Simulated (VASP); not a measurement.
OSZICAR of a VASP run on LiI (rock salt):

File OSZICAR:
```
       N       E                     dE             d eps       ncg     rms          rms(c)
DAV:   1     0.381536793837E+02    0.38154E+02   -0.37398E+03   522   0.963E+02
DAV:   2    -0.423744259846E+01   -0.42391E+02   -0.40309E+02   696   0.137E+02
DAV:   3    -0.611862288531E+01   -0.18812E+01   -0.18798E+01   640   0.338E+01
DAV:   4    -0.616806336878E+01   -0.49440E-01   -0.49390E-01   844   0.600E+00
DAV:   5    -0.616894370312E+01   -0.88033E-03   -0.88032E-03   662   0.678E-01    0.217E+00
DAV:   6    -0.615655425558E+01    0.12389E-01   -0.17712E-02   686   0.793E-01    0.138E+00
DAV:   7    -0.615672937224E+01   -0.17512E-03   -0.21438E-02   742   0.927E-01    0.263E-01
DAV:   8    -0.615693664741E+01   -0.20728E-03   -0.23427E-03   591   0.369E-01    0.498E-02
DAV:   9    -0.615693921783E+01   -0.25704E-05   -0.59419E-05   664   0.706E-02    0.193E-02
DAV:  10    -0.615694153915E+01   -0.23213E-05   -0.80966E-06   674   0.229E-02    0.761E-03
DAV:  11    -0.615694374859E+01   -0.22094E-05   -0.16394E-06   630   0.112E-02    0.483E-03
DAV:  12    -0.615694411044E+01   -0.36185E-06   -0.61765E-08   509   0.217E-03    0.242E-03
DAV:  13    -0.615694374189E+01    0.36854E-06   -0.32487E-08   345   0.154E-03    0.615E-04
DAV:  14    -0.615694378777E+01   -0.45873E-07   -0.45379E-09   328   0.643E-04
   1 F= -.61569438E+01 E0= -.61569438E+01  d E =-.133325E-15
```

Which electronic solver shows in the log?

It is blocked Davidson (ALGO = Normal, or the opening steps of other solvers). The INCAR had ALGO = Normal.

Can the final energy be trusted as converged?

The run converged. It stopped with EDIFF = 1E-7, NELM = 100 (PBEsol GGA, plane waves, VASP's PBE PAW potentials (set 64)).

The compound is LiI in the rock salt structure. It was relaxed first, which changed the volume by -6 %.
